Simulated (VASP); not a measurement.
# Zr3Sn (P1) in VASP: notebook

The runs below take Zr3Sn through single point, with r2SCAN.

Everything below comes from runs of VASP 6.6.1. Logs are shortened: lines on timing, memory, paths and dates and some standing lists are left out, and cuts for length are marked.

**1. The crystal as given**

The typed cell holds 8 atoms: a = 5.544 Å, b = 5.541 Å, c = 5.547 Å, α = 90.01°, β = 89.94°, γ = 89.97°.

The cell was built by a generator and needn't be a form met in nature.

**2. Single point, r2SCAN**

POSCAR

```
Zr3Sn
1.0
    5.5442404200      0.0014487400      0.0027168900
    0.0014487400      5.5407833700     -0.0005970600
    0.0027168900     -0.0005970600      5.5466661800
Sn Zr
2 6
Direct
    0.9766290000      0.9637220000      0.0263050000
    0.5104300000      0.4773420000      0.5292860000
    0.2693150000      0.0227740000      0.5033940000
    0.4880100000      0.7652730000      0.0046130000
    0.7439600000      0.0210700000      0.4332950000
    0.5121100000      0.2618010000      0.9927440000
    0.0084910000      0.4874310000      0.7393240000
    0.9833260000      0.5293750000      0.2369250000
```

INCAR.step1

```
SYSTEM = Zr3Sn
ALGO = Normal
EDIFF = 1E-4
ENCUT = 520
GGA = PE
ISMEAR = 0
LASPH = .True.
LCHARG = .False.
LREAL = .False.
LWAVE = .True.
NBANDS = 60
NELM = 100
PREC = Accurate
SIGMA = 0.0225
```

INCAR.step2

```
SYSTEM = Zr3Sn
ALGO = Normal
EDIFF = 1E-6
ENCUT = 520
ISIF = 2
ISMEAR = 0
ISTART = 1
LASPH = .True.
LCHARG = .True.
LELF = .True.
LMIXTAU = .True.
LREAL = .False.
LVHAR = .True.
LWAVE = .False.
METAGGA = R2SCAN
NBANDS = 60
NELM = 100
PREC = Accurate
SIGMA = 0.0225
```

KPOINTS

```
k-points
0
Gamma
  3 3 3
  0 0 0
```

Potentials or basis: VASP PAW PBE potentials, release 64 (Sn_d, Zr_sv).

Run with:

```console
cat potpaw_PBE.64/Sn_d/POTCAR potpaw_PBE.64/Zr_sv/POTCAR > POTCAR
cp INCAR.step1 INCAR
mpirun -np 1 vasp_std > vasp.out
cp INCAR.step2 INCAR
mpirun -np 1 vasp_std > vasp.out
```

OUTCAR:

```text
SYSTEM = Zr3Sn
   EDIFF = 1E-6
   ENCUT = 520
   ISIF = 2
   ISMEAR = 0
   ISTART = 1
   LASPH = .True.
   LREAL = .False.
   METAGGA = R2SCAN
   NELM = 100
   PREC = Accurate

 ion  position               nearest neighbor table
   1  0.977  0.964  0.026-   5 2.62   8 2.68   4 2.93   4 3.04   6 3.06   7 3.09   3 3.12   7 3.31
                             3 3.34   8 3.34   6 3.40   5 3.55
   2  0.510  0.477  0.529-   6 2.83   3 2.86   5 2.89   7 3.00   7 3.02   4 3.08   8 3.10   6 3.21
                             3 3.31   4 3.32   5 3.32   8 3.36
   3  0.269  0.023  0.503-   5 2.66   2 2.86   5 2.94   1 3.12   7 3.23   2 3.31   6 3.31   1 3.34
                             4 3.34   4 3.35   6 3.40   8 3.49   8 3.55   7 3.55
   4  0.488  0.765  0.005-   6 2.76   6 2.79   1 2.93   1 3.04   2 3.08   5 3.11   8 3.30   2 3.32
                             3 3.34   8 3.35   3 3.35   7 3.41   7 3.58   5 3.75
   5  0.744  0.021  0.433-   1 2.62   3 2.66   2 2.89   3 2.94   6 3.07   4 3.11   8 3.22   8 3.30
                             2 3.32   7 3.42   1 3.55   6 3.61   7 3.71   4 3.75
   6  0.512  0.262  0.993-   4 2.76   4 2.79   2 2.83   1 3.06   5 3.07   2 3.21   8 3.30   3 3.31
                             7 3.33   7 3.37   1 3.40   3 3.40   8 3.55   5 3.61
   7  0.008  0.487  0.739-   8 2.77   8 2.80   2 3.00   2 3.02   1 3.09   3 3.23   1 3.31   6 3.33
                             6 3.37   4 3.41   5 3.42   3 3.55   4 3.58   5 3.71
   8  0.983  0.529  0.237-   1 2.68   7 2.77   7 2.80   2 3.10   5 3.22   6 3.30   5 3.30   4 3.30
                             1 3.34   4 3.35   2 3.36   3 3.49   3 3.55   6 3.55

  LATTYP: Found a triclinic cell.
 ALAT       =     5.5466668775
 B/A-ratio  =     1.4132115073
 C/A-ratio  =     1.7319289599
 COS(alpha) =     0.0000561546
 COS(beta)  =     0.5778322233
 COS(gamma) =     0.7069151288

  Lattice vectors:

 A1 = (  -0.0027168900,   0.0005970600,  -5.5466661800)
 A2 = (   5.5415235300,   0.0020458000,  -5.5439492900)
 A3 = (  -5.5484060500,  -5.5416350500,  -5.5487860100)

Analysis of symmetry for initial positions (statically):
=====================================================================
 Subroutine PRICEL returns:
 Original cell was already a primitive cell.

 Routine SETGRP: Setting up the symmetry group for a
 triclinic supercell.

 Subroutine GETGRP returns: Found  1 space group operations
 (whereof  1 operations were pure point group operations)
 out of a pool of  2 trial point group operations.

The static configuration has the point symmetry C_1 .

Analysis of symmetry for dynamics (positions and initial velocities):
=====================================================================
 Subroutine PRICEL returns:
 Original cell was already a primitive cell.

 Routine SETGRP: Setting up the symmetry group for a
 triclinic supercell.

 Subroutine GETGRP returns: Found  1 space group operations
 (whereof  1 operations were pure point group operations)
 out of a pool of  2 trial point group operations.

The dynamic configuration has the point symmetry C_1 .

 Subroutine INISYM returns: Found  1 space group operations
 (whereof  1 operations are pure point group operations),
 and found     1 'primitive' translations

----------------------------------------------------------------------------------------

                                     Primitive cell

  volume of cell :     170.3904

  direct lattice vectors                    reciprocal lattice vectors
     5.544240420  0.001448740  0.002716890     0.180367414 -0.000047170 -0.000088353
     0.001448740  5.540783370 -0.000597060    -0.000047170  0.180479909  0.000019451
     0.002716890 -0.000597060  5.546666180    -0.000088353  0.000019451  0.180288523

  length of vectors
     5.544241275  5.540783592  5.546666878     0.180367442  0.180479916  0.180288545

  position of ions in fractional coordinates (direct lattice)
     0.976629000  0.963722000  0.026305000
     0.510430000  0.477342000  0.529286000
     0.269315000  0.022774000  0.503394000
     0.488010000  0.765273000  0.004613000
     0.743960000  0.021070000  0.433295000
     0.512110000  0.261801000  0.992744000
     0.008491000  0.487431000  0.739324000
     0.983326000  0.529375000  0.236925000

  ion indices of the primitive-cell ions
   primitive index   ion index
                 1           1
                 2           2
                 3           3
                 4           4
                 5           5
                 6           6
                 7           7
                 8           8

----------------------------------------------------------------------------------------

 KPOINTS: k-points

Automatic generation of k-mesh.
 Grid dimensions read from file:
 generate k-points for:    3    3    3

 Generating k-lattice:

  Cartesian coordinates                     Fractional coordinates (reciprocal lattice)
     0.060122471 -0.000015723 -0.000029451     0.333333333 -0.000000000  0.000000000
    -0.000015723  0.060159970  0.000006484     0.000000000  0.333333333  0.000000000
    -0.000029451  0.000006484  0.060096174     0.000000000 -0.000000000  0.333333333

  Length of vectors
     0.060122481  0.060159972  0.060096182

  Shift w.r.t. Gamma in fractional coordinates (k-lattice)
     0.000000000  0.000000000  0.000000000

 Subroutine IBZKPT returns following result:
 ===========================================

 Found     14 irreducible k-points:

 Following reciprocal coordinates:
            Coordinates               Weight
  0.000000  0.000000  0.000000      1.000000
  0.333333 -0.000000  0.000000      2.000000
 -0.000000  0.333333 -0.000000      2.000000
  0.333333  0.333333  0.000000      2.000000
 -0.333333  0.333333  0.000000      2.000000
 -0.000000 -0.000000  0.333333      2.000000
  0.333333 -0.000000  0.333333      2.000000
 -0.333333  0.000000  0.333333      2.000000
  0.000000  0.333333  0.333333      2.000000
  0.333333  0.333333  0.333333      2.000000
 -0.333333  0.333333  0.333333      2.000000
  0.000000 -0.333333  0.333333      2.000000
  0.333333 -0.333333  0.333333      2.000000
 -0.333333 -0.333333  0.333333      2.000000
   k-points           NKPTS =     14   k-points in BZ     NKDIM =     14   number of bands    NBANDS=     60
   number of dos      NEDOS =    301   number of ions     NIONS =      8
   total plane-waves  NPLWV =  74088
   dimension x,y,z NGX =    42 NGY =   42 NGZ =   42
   dimension x,y,z NGXF=    84 NGYF=   84 NGZF=   84
   ions per type =               2   6
   NGX,Y,Z   is equivalent  to a cutoff of  12.59, 12.60, 12.59 a.u.
   NGXF,Y,Z  is equivalent  to a cutoff of  25.19, 25.20, 25.18 a.u.
 SYSTEM =  Zr3Sn
   PREC   = accura    normal or accurate (medium, high low for compatibility)
   ISTART =      1    job   : 0-new  1-cont  2-samecut
   ICHARG =      0    charge: 1-file 2-atom 10-const
   ISPIN  =      1    spin polarized calculation?
   LNONCOLLINEAR =      F non collinear calculations
   LSORBIT =      F    spin-orbit coupling
   LASPH  =      T    aspherical Exc in radial PAW
   ENCUT  =  520.0 eV  38.22 Ry    6.18 a.u.  10.31 10.30 10.31*2*pi/ulx,y,z
   NELM   =    100;   NELMIN=  2; NELMDL=  0     # of ELM steps
   EDIFF  = 0.1E-05   stopping-criterion for ELM
   LREAL  =      F    real-space projection
   EDIFFG = 0.1E-04   stopping-criterion for IOM
   NSW    =      0    number of steps for IOM
   IBRION =     -1    ionic relax: 0-MD 1-quasi-New 2-CG
   NFREE  =      0    steps in history (QN), initial steepest desc. (CG)
   ISIF   =      2    stress and relaxation
   ISYM   =      2    0-nonsym 1-usesym 2-fastsym
   POTIM  = 0.5000    time-step for ionic-motion
   TEBEG  =    0.0;   TEEND  =   0.0 temperature during run
   PSTRESS=    0.0 pullay stress
   NELECT =     100.0000    total number of electrons
   NUPDOWN=      -1.0000    fix difference up-down
   EMIN   =  10.00;   EMAX   =-10.00  energy-range for DOS
   EFERMI =   0.00;   METHOD = LEGACY
   ISMEAR =     0;   SIGMA  =   0.02  broadening in eV -4-tet -1-fermi 0-gaus
   EFERMI_NEDOS =   21; number of points for ismear=-14 and -15
   IALGO  =     38    algorithm
   IMIX   =      4    mixing-type and parameters
     AMIX     =   0.40;   BMIX     =  1.00
     AMIX_MAG =   1.60;   BMIX_MAG =  1.00
  volume/ion in A,a.u.               =      21.30       143.73
  Fermi-wavevector in a.u.,A,eV,Ry     =   1.370650  2.590152 25.560999  1.878680
  Thomas-Fermi vector in A             =   2.496417
   LORBIT       =      0    0 simple, 1 ext, 2 COOP (PROOUT), +10 PAW based schemes
   METAGGA = R2SCAN    functional components
   LHFCALC =     F    Hartree Fock is set to
   AEXX    =    0.0000 exact exchange contribution
   IVDW    =     0    specifies the selected vdW correction
   LEPSILON=     F    determine dielectric tensor
   LRPA    =     F    only Hartree local field effects (RPA)
 non-spin polarized calculation
 Gauss-broadening in eV      SIGMA  =   0.02
  energy-cutoff  :      520.00
  volume of cell :      170.39
 maximum number of plane-waves:      4625
 NGX is ok and might be reduce to    42
   NGX = 21   NGY = 21   NGZ = 21

 number of electron     100.0000001 magnetization

 Free energy of the ion-electron system (eV)
  ---------------------------------------------------
  ext. energy  EPLUGINS =         0.00000000
  ---------------------------------------------------
  free energy    TOTEN  =      -187.11060619 eV

  energy without entropy =     -187.10688313  energy(sigma->0) =     -187.10874466

 E-fermi :  10.1184     XC(G=0): -12.4315

 val. band max:       10.1139576007   @ k =  -0.3333   0.3333   0.3333
 cond. band min:      10.1211906511   @ k =  -0.0000   0.3333  -0.0000
 fundamental gap:      0.0072330504
 Fermi energy:        10.1183629204

 k-point     1 :       0.0000    0.0000    0.0000
  band No.  band energies     occupation
      1     -40.1755      2.00000
      2     -40.0942      2.00000
      3     -40.0277      2.00000
      4     -39.8525      2.00000
      5     -39.7815      2.00000
      6     -39.7686      2.00000
[... 871 lines left out ...]
     59      12.8113      0.00000
     60      13.1220      0.00000

------------------------ aborting loop because EDIFF is reached ----------------------------------------

  FORCE on cell =-STRESS in cart. coord.  units (eV):
  Direction    XX          YY          ZZ          XY          YZ          ZX
  --------------------------------------------------------------------------------------
  -------------------------------------------------------------------------------------
  Total        9.1271592     12.5586286     13.2597541     -0.6011822     -1.2558214     -3.8651634
  in kB       85.8224864    118.0885212    124.6811900     -5.6529038    -11.8084625    -36.3440501
  external PRESSURE =     109.5307325 kB  Pullay stress =       0.0000000 kB

 VOLUME and BASIS-vectors are now :
 -----------------------------------------------------------------------------
  energy-cutoff  :      520.00
  volume of cell :      170.39
      direct lattice vectors                 reciprocal lattice vectors
     5.544240420  0.001448740  0.002716890     0.180367414 -0.000047170 -0.000088353
     0.001448740  5.540783370 -0.000597060    -0.000047170  0.180479909  0.000019451
     0.002716890 -0.000597060  5.546666180    -0.000088353  0.000019451  0.180288523

 POSITION                                       TOTAL-FORCE (eV/Angst)
 -----------------------------------------------------------------------------------
      5.41613      5.34117      0.14798         2.068963      2.526725     -3.799289
      2.83208      2.64527      2.93687        -0.325625      2.281941     -1.571944
      1.49455      0.12628      2.79288        -1.897549     -1.239342      0.525903
      2.70677      4.24092      0.02646        -0.300108     -0.492355     -0.227821
      4.12590      0.11756      2.40535         0.301782     -0.821483      3.410498
      2.84234      1.45073      5.50765        -0.500460      0.116184      0.711571
      0.04979      2.70032      4.10052         0.136173     -0.238064      0.157726
      5.45321      2.93444      1.31650         0.516824     -2.133606      0.793356
 -----------------------------------------------------------------------------------
    total drift:                                0.000443      0.001173     -0.001718

  FREE ENERGIE OF THE ION-ELECTRON SYSTEM (eV)
  ---------------------------------------------------
  free  energy   TOTEN  =      -187.1106061940 eV

  energy  without entropy=     -187.1068831286  energy(sigma->0) =     -187.10874466
```

Wall time 5.2 min (1 thread of Intel Xeon Platinum 8488C (Sapphire Rapids), shared host); peak memory 0.33 GiB.

Results:

```yaml
Free_energy: -187.1106 eV
Pressure: 11.0 GPa
Largest_force: 5.010 eV/Å
Band_gap_on_the_k_mesh: none (metal or under the smearing width)
```

Forces on the atoms (eV/Å):
```
Sn   2.069  2.527 -3.799
Sn  -0.326  2.282 -1.572
Zr  -1.898 -1.239  0.526
Zr  -0.300 -0.492 -0.228
Zr   0.302 -0.821  3.410
Zr  -0.500  0.116  0.712
Zr   0.136 -0.238  0.158
Zr   0.517 -2.134  0.793
```

Caveat: the k mesh is coarse (spacing up to 0.38 Å⁻¹), so the values aren't converged; the PAW data sets were made with another functional, which shifts forces and pressure a little.

(Continued in part 2 of 2.)
